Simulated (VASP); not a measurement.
# SmS (F-43m) in VASP: single point with PBE+U

Aim: the single point of SmS with PBE+U.

All numbers are computed with VASP 6.6.1; they aren't measurements. Logs are shortened: lines on timing, memory, paths and dates and some standing lists are left out, and cuts for length are marked.

### Step 1. The cell of the first run

Symmetry: F-43m, No. 216, cubic system. Conventional cell: a = 6.599 Å, b = 6.599 Å, c = 6.599 Å, α = 90.00°, β = 90.00°, γ = 90.00°. Sm (site symmetry -43m) has 4 S at 2.86 Å within 3.8 Å. S (site symmetry -43m) has 4 Sm at 2.86 Å within 3.8 Å.

### Step 2. Single point, PBE+U, collinear spin

Contents of INCAR:

```
SYSTEM = SmS
  PREC = Accurate
  ENCUT = 600
  EDIFF = 1E-6
  ISMEAR = 0
  SIGMA = 0.05
  LREAL = .FALSE.
  LASPH = .TRUE.
  NELM = 200
  ALGO = Normal
  ISIF = 2
  LWAVE = .FALSE.
  LCHARG = .FALSE.
  ISPIN = 2
  MAGMOM = 6.41 -0.06
  LORBIT = 11
  LMAXMIX = 6
  LDAU = .TRUE.
  LDAUTYPE = 2
  LDAUL = 3 -1
  LDAUU = 6 0
  LDAUJ = 0 0
  LDAUPRINT = 1
  GGA = PE
  NBANDS = 22
  GGA_COMPAT = .FALSE.
```

Contents of KPOINTS:

```
regular mesh
0
G
  5 5 5
  0 0 0
```

Contents of POSCAR:

```
SmS
1.0
    0.0000000000      3.2996728900      3.2996728900
    3.2996728900      0.0000000000      3.2996728900
    3.2996728900      3.2996728900      0.0000000000
Sm S
1 1
Direct
    0.0000000000      0.0000000000      0.0000000000
    0.2500000000      0.2500000000      0.2500000000
```

Potentials or basis: VASP PAW PBE potentials, release 64 (Sm, S).

Run with:

```console
> cat potpaw_PBE.64/Sm/POTCAR potpaw_PBE.64/S/POTCAR > POTCAR
> mpirun -np 1 vasp_std > vasp.out
```

OUTCAR:

```text
SYSTEM = SmS
   PREC = Accurate
   ENCUT = 600
   EDIFF = 1E-6
   ISMEAR = 0
   LREAL = .FALSE.
   LASPH = .TRUE.
   NELM = 200
   ISIF = 2
   ISPIN = 2
   LORBIT = 11
   GGA = PE

 ion  position               nearest neighbor table
   1  0.000  0.000  0.000-   2 2.86   2 2.86   2 2.86   2 2.86
   2  0.250  0.250  0.250-   1 2.86   1 2.86   1 2.86   1 2.86

  LATTYP: Found a face centered cubic cell.
 ALAT       =     6.5993457800

  Lattice vectors:

 A1 = (   0.0000000000,   3.2996728900,   3.2996728900)
 A2 = (   3.2996728900,   0.0000000000,   3.2996728900)
 A3 = (   3.2996728900,   3.2996728900,   0.0000000000)

Analysis of symmetry for initial positions (statically):
=====================================================================
 Subroutine PRICEL returns:
 Original cell was already a primitive cell.

 Routine SETGRP: Setting up the symmetry group for a
 face centered cubic supercell.

 Subroutine GETGRP returns: Found 24 space group operations
 (whereof 24 operations were pure point group operations)
 out of a pool of 48 trial point group operations.

The static configuration has the point symmetry T_d .

Analysis of symmetry for dynamics (positions and initial velocities):
=====================================================================
 Subroutine PRICEL returns:
 Original cell was already a primitive cell.

 Routine SETGRP: Setting up the symmetry group for a
 face centered cubic supercell.

 Subroutine GETGRP returns: Found 24 space group operations
 (whereof 24 operations were pure point group operations)
 out of a pool of 48 trial point group operations.

The dynamic configuration has the point symmetry T_d .

Analysis of structural, dynamic, and magnetic symmetry:
=====================================================================
 Subroutine PRICEL returns:
[... 172 lines left out ...]
  o =  0.6048  v =  0.6124  0.0000 -0.7906 -0.0000 -0.0000  0.0000  0.0000  0.0000  0.0000  0.0000  0.0000  0.0000  0.0000  0.0000      0.0000  0.0000  0.0000  0.0000  0.0000  0.0000  0.0000  0.0000  0.0000  0.0000  0.0000  0.0000  0.0000  0.0000
  o =  0.9677  v =  0.0000  1.0000  0.0000 -0.0000  0.0000 -0.0000 -0.0000  0.0000  0.0000  0.0000  0.0000  0.0000  0.0000  0.0000      0.0000  0.0000  0.0000  0.0000  0.0000  0.0000  0.0000  0.0000  0.0000  0.0000  0.0000  0.0000  0.0000  0.0000
  o =  0.9781  v =  0.0000  0.0000 -0.0000  0.9971 -0.0468  0.0000  0.0605  0.0000  0.0000  0.0000  0.0000  0.0000  0.0000  0.0000      0.0000  0.0000  0.0000  0.0000  0.0000  0.0000  0.0000  0.0000  0.0000  0.0000  0.0000  0.0000  0.0000  0.0000
  o =  0.9781  v =  0.0000 -0.0000 -0.0000  0.0765  0.6106 -0.0000 -0.7883  0.0000  0.0000  0.0000  0.0000  0.0000  0.0000  0.0000      0.0000  0.0000  0.0000  0.0000  0.0000  0.0000  0.0000  0.0000  0.0000  0.0000  0.0000  0.0000  0.0000  0.0000
  o =  0.9781  v = -0.7906  0.0000 -0.6124 -0.0000 -0.0000  0.0000  0.0000  0.0000  0.0000  0.0000  0.0000  0.0000  0.0000  0.0000      0.0000  0.0000  0.0000  0.0000  0.0000  0.0000  0.0000  0.0000  0.0000  0.0000  0.0000  0.0000  0.0000  0.0000

 number of electron      21.9999997 magnetization       5.9887944

 Free energy of the ion-electron system (eV)
  ---------------------------------------------------
  ext. energy  EPLUGINS =         0.00000000
  ---------------------------------------------------
  free energy    TOTEN  =       -14.43795363 eV

  energy without entropy =      -14.41777643  energy(sigma->0) =      -14.42786503

 E-fermi :   2.8881     XC(G=0):  -8.0249

 val. band max:        2.8821410887   @ k =   0.2000   0.0000   0.0000
 cond. band min:       2.9006351420   @ k =   0.0000   0.0000   0.0000
 fundamental gap:      0.0184940532
 Fermi energy:         2.8881392560

 spin component 1

 k-point     1 :       0.0000    0.0000    0.0000
  band No.  band energies     occupation
      1     -37.0944      1.00000
      2     -16.8469      1.00000
      3     -16.8469      1.00000
      4     -16.8469      1.00000
      5     -10.3396      1.00000
      6      -1.0540      1.00000
[... 239 lines left out ...]
     21       7.6270      0.00000
     22       9.1590      0.00000
 Fermi energy:         2.8881392560

 spin component 2

 k-point     1 :       0.0000    0.0000    0.0000
  band No.  band energies     occupation
      1     -34.4250      1.00000
      2     -14.9030      1.00000
      3     -14.9030      1.00000
      4     -14.9030      1.00000
      5     -10.3511      1.00000
      6      -0.8595      1.00000
[... 239 lines left out ...]
     21      10.4860      0.00000
     22      10.6061      0.00000

------------------------ aborting loop because EDIFF is reached ----------------------------------------

  FORCE on cell =-STRESS in cart. coord.  units (eV):
  Direction    XX          YY          ZZ          XY          YZ          ZX
  --------------------------------------------------------------------------------------
  -------------------------------------------------------------------------------------
  Total       -0.3222895     -0.3222895     -0.3222895      0.0000000      0.0000000      0.0000000
  in kB       -7.1864437     -7.1864437     -7.1864437      0.0000000      0.0000000      0.0000000
  external PRESSURE =      -7.1864437 kB  Pullay stress =       0.0000000 kB

 VOLUME and BASIS-vectors are now :
 -----------------------------------------------------------------------------
  energy-cutoff  :      600.00
  volume of cell :       71.85
      direct lattice vectors                 reciprocal lattice vectors
     0.000000000  3.299672890  3.299672890    -0.151530172  0.151530172  0.151530172
     3.299672890  0.000000000  3.299672890     0.151530172 -0.151530172  0.151530172
     3.299672890  3.299672890  0.000000000     0.151530172  0.151530172 -0.151530172

 POSITION                                       TOTAL-FORCE (eV/Angst)
 -----------------------------------------------------------------------------------
      0.00000      0.00000      0.00000        -0.000000     -0.000000     -0.000000
      1.64984      1.64984      1.64984         0.000000      0.000000      0.000000
 -----------------------------------------------------------------------------------
    total drift:                               -0.000000     -0.000000     -0.000000

  FREE ENERGIE OF THE ION-ELECTRON SYSTEM (eV)
  ---------------------------------------------------
  free  energy   TOTEN  =       -14.4379536343 eV

  energy  without entropy=      -14.4177764260  energy(sigma->0) =      -14.42786503

 total charge

# of ion       s       p       d       f       tot
--------------------------------------------------
    1        2.032   5.690   0.281   5.717  13.720
    2        1.321   2.440   0.000   0.000   3.761
--------------------------------------------------
tot          3.354   8.130   0.281   5.717  17.482

 magnetization (x)

# of ion       s       p       d       f       tot
--------------------------------------------------
    1       -0.019  -0.099   0.061   5.698   5.642
    2       -0.006  -0.059   0.000   0.000  -0.065
--------------------------------------------------
tot         -0.024  -0.158   0.061   5.698   5.577
```

OSZICAR:

```text
N       E                     dE             d eps       ncg     rms          rms(c)
DAV:   1     0.175061803818E+03    0.17506E+03   -0.88042E+03  1164   0.400E+03
DAV:   2     0.218893016043E+02   -0.15317E+03   -0.13152E+03  1238   0.362E+02
DAV:   3    -0.725101255660E+01   -0.29140E+02   -0.28628E+02  1374   0.127E+02
[... 10 lines left out ...]
DAV:  14    -0.144371155024E+02   -0.16459E-02   -0.20788E-03  1600   0.552E-01    0.196E-01
DAV:  15    -0.144376644434E+02   -0.54894E-03   -0.47308E-04  1510   0.279E-01    0.155E-01
DAV:  16    -0.144379409833E+02   -0.27654E-03   -0.36053E-04  1532   0.528E-01    0.951E-02
DAV:  17    -0.144379458161E+02   -0.48328E-05   -0.84399E-05  1672   0.161E-01    0.564E-02
DAV:  18    -0.144379530648E+02   -0.72486E-05   -0.20907E-05  1568   0.245E-02    0.343E-02
DAV:  19    -0.144379536343E+02   -0.56954E-06   -0.15442E-06  1044   0.285E-02
   1 F= -.14437954E+02 E0= -.14427865E+02  d E =-.201772E-01  mag=     5.9890
```

stdout:

```text
POSCAR found type information on POSCAR SmS
 POSCAR found :  2 types and       2 ions
 scaLAPACK will be used
 LDA part: xc-table for (Slater+PW92), standard interpolation
 POSCAR, INCAR and KPOINTS ok, starting setup
 FFT: planning ... GRIDC
 FFT: planning ... GRID_SOFT
 FFT: planning ... GRID
 WAVECAR not read
 entering main loop
```

It took 2.9 min on 1 thread of Intel Xeon (Emerald Rapids), shared host; peak memory 0.3 GiB.

What came out:

```yaml
Free_energy: -14.4380 eV
Pressure: -0.7 GPa
Band_gap_on_the_k_mesh: zero (filled and empty bands overlap)
Net_moment: 5.99 μB per cell
Site_moments: Sm +5.64; S -0.07 μB
Valence_electrons_inside_the_program's_atomic_spheres: Sm 13.72; S 3.76
```

Eigenvalues of the final occupation matrices:
```
    site  spin  trace                         eigenvalues
site 1 f     1   5.72  0.60 0.60 0.60 0.97 0.98 0.98 0.98
site 1 f     2   0.01  0.00 0.00 0.00 0.00 0.00 0.00 0.00
```

Caveat: the magnetic or orbital state may not be the lowest; spin-orbit coupling is left out, which moves the levels of the heavy elements.
